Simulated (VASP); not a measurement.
BaTiO₃ (space group R3m): the measured cell of entry 9014074 of the Crystallography Open Database is

```cif
data_Ba3O9Ti3
_chemical_formula_sum 'Ba3 Ti3 O9'
_space_group_name_H-M_alt 'R3m :H'
_space_group_IT_number 160
_space_group_name_Hall 'R 3 -2"'
_cell_length_a 5.65577
_cell_length_b 5.65577
_cell_length_c 6.95318
_cell_angle_alpha 90.000
_cell_angle_beta 90.000
_cell_angle_gamma 120.000
loop_
_atom_site_label
_atom_site_type_symbol
_atom_site_symmetry_multiplicity
_atom_site_Wyckoff_symbol
_atom_site_fract_x
_atom_site_fract_y
_atom_site_fract_z
_atom_site_occupancy
Ba1 Ba 3 a 0.00000 0.00000 0.00000 1
Ti1 Ti 3 a 0.00000 0.00000 0.48700 1
O1 O 9 b 0.00647 0.50323 0.01243 1
```
(The calculation used a cell of 5 atoms; values per cell refer to that cell.)

Level of theory: PBEsol GGA, VASP's PBE PAW potentials (set 64) (plane waves; VASP). Run with 520 eV cut-off, 6×6×6 Γ-centred mesh, tetrahedra with Blöchl corrections, potentials Ba_sv Ti_sv O.

The calculation is for a static lattice at zero pressure; the measurement, whose temperature isn't given here, holds thermal and zero-point expansion. The entry's conditions were not checked, so it may have been measured under pressure.

Q: How far does the relaxed conventional cell lie from the measured one?

A: 
|  | measured | computed | difference |
|---|---|---|---|
| a (Å) | 5.656 | 5.659 | +0.1 % |
| c (Å) | 6.953 | 6.961 | +0.1 % |
| V (Å³/atom) | 12.84 | 12.87 | +0.2 % |

The structure comes from a measured BaTiO3 entry (R3m) of the Crystallography Open Database, whose conditions weren't checked. It was relaxed first. Symmetry was kept, so distortions that lower it aren't found.
